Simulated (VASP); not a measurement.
These are PBE GGA, VASP's PBE PAW potentials (set 64) (plane waves; VASP) values and carry that method's errors.

Input for VASP

**INCAR**
```
SYSTEM = Mo
PREC = Single
ENCUT = 400
EDIFF = 1E-6
NELM = 100
ALGO = Normal
LREAL = .FALSE.
LASPH = .TRUE.
ISMEAR = 1
SIGMA = 0.1
GGA = PE
LMAXMIX = 4
LWAVE = .FALSE.
LCHARG = .FALSE.
ISIF = 2
```

KPOINTS:
```
K-points
0
G
  15 15 15
0 0 0
```

File POSCAR:
```
Mo
1
   -1.5937660000     1.5980120000     1.5751330000
    1.5937660000    -1.5980120000     1.5751330000
    1.5937660000     1.5980120000    -1.5751330000
Mo
1
Direct
  0.0000000000   0.0000000000   0.0000000000
```

POTCAR, in this order: Mo_sv (PBE.64 set). Program: vasp_std.

The run wrote:

OUTCAR:
```
 ion  position               nearest neighbor table
   1  0.000  0.000  0.000-
  LATTYP: Found a body centered orthorhombic cell.
 ALAT       =     3.1502660000
 B/A-ratio  =     1.0118294773
 C/A-ratio  =     1.0145251226
 Subroutine PRICEL returns:
 Original cell was already a primitive cell.
 Subroutine GETGRP returns: Found  8 space group operations
The static configuration has the point symmetry D_2h.
The dynamic configuration has the point symmetry D_2h.
 Subroutine INISYM returns: Found  8 space group operations
 Subroutine IBZKPT returns following result:
 Found    512 irreducible k-points:

 Following reciprocal coordinates:
            Coordinates               Weight
  0.000000  0.000000  0.000000      1.000000
  0.066667  0.000000  0.000000      4.000000
  0.133333 -0.000000  0.000000      4.000000
  0.200000  0.000000  0.000000      4.000000
  0.266667 -0.000000  0.000000      4.000000
  0.333333  0.000000  0.000000      4.000000
  0.400000  0.000000 -0.000000      4.000000
  0.466667  0.000000 -0.000000      4.000000
...
```

File OSZICAR:
```
       N       E                     dE             d eps       ncg     rms          rms(c)
DAV:   1     0.712055857520E+02    0.71206E+02   -0.72382E+03 11549   0.107E+03
DAV:   2    -0.105935044763E+02   -0.81799E+02   -0.78866E+02 12347   0.299E+02
DAV:   3    -0.116048890024E+02   -0.10114E+01   -0.10017E+01 13007   0.331E+01
DAV:   4    -0.116075456584E+02   -0.26567E-02   -0.26564E-02 12396   0.197E+00
DAV:   5    -0.116075583518E+02   -0.12693E-04   -0.12694E-04 13090   0.132E-01    0.138E+01
DAV:   6    -0.110100074744E+02    0.59755E+00   -0.10897E+00 12347   0.125E+01    0.357E+00
DAV:   7    -0.109313194193E+02    0.78688E-01   -0.20406E-01 13387   0.503E+00    0.989E-01
DAV:   8    -0.109269235145E+02    0.43959E-02   -0.45139E-03 12022   0.890E-01    0.236E-01
DAV:   9    -0.109269832462E+02   -0.59732E-04   -0.12752E-04 13699   0.152E-01    0.876E-02
DAV:  10    -0.109269926966E+02   -0.94503E-05   -0.10226E-05 12117   0.393E-02    0.214E-03
DAV:  11    -0.109269927484E+02   -0.51868E-07   -0.41584E-08  7309   0.267E-03
   1 F= -.10926993E+02 E0= -.10926881E+02  d E =-.336481E-03
```

File OUTCAR:
```
------------------------ aborting loop because EDIFF is reached ----------------------------------------
  FORCE on cell =-STRESS in cart. coord.  units (eV):
  Direction    XX          YY          ZZ          XY          YZ          ZX
  --------------------------------------------------------------------------------------
  Total       -0.5151636     -0.5866198     -0.1736150      0.0000000      0.0000000      0.0000000
  in kB      -51.4367977    -58.5713810    -17.3346830      0.0000000      0.0000000      0.0000000
  external PRESSURE =     -42.4476206 kB  Pullay stress =       0.0000000 kB
  volume of cell :       16.05
      direct lattice vectors                 reciprocal lattice vectors
    -1.593766000  1.598012000  1.575133000     0.000000000  0.312888764  0.317433512
     1.593766000 -1.598012000  1.575133000     0.313722341  0.000000000  0.317433512
     1.593766000  1.598012000 -1.575133000     0.313722341  0.312888764  0.000000000
 POSITION                                       TOTAL-FORCE (eV/Angst)
 -----------------------------------------------------------------------------------
      0.00000      0.00000      0.00000         0.000000     -0.000000     -0.000000
 -----------------------------------------------------------------------------------
    total drift:                                0.000000     -0.000000      0.000000
  FREE ENERGIE OF THE ION-ELECTRON SYSTEM (eV)
  ---------------------------------------------------
  free  energy   TOTEN  =       -10.9269927484 eV

  energy  without entropy=      -10.9266562675  energy(sigma->0) =      -10.92688059
```
(Selected blocks of OUTCAR.)

The crystal is bcc Mo with its cell strained to body-centred orthorhombic (Immm). The cell was not relaxed at this level. The run is one of a series of settings (PREC = Single against the base run), some of them coarse on purpose.
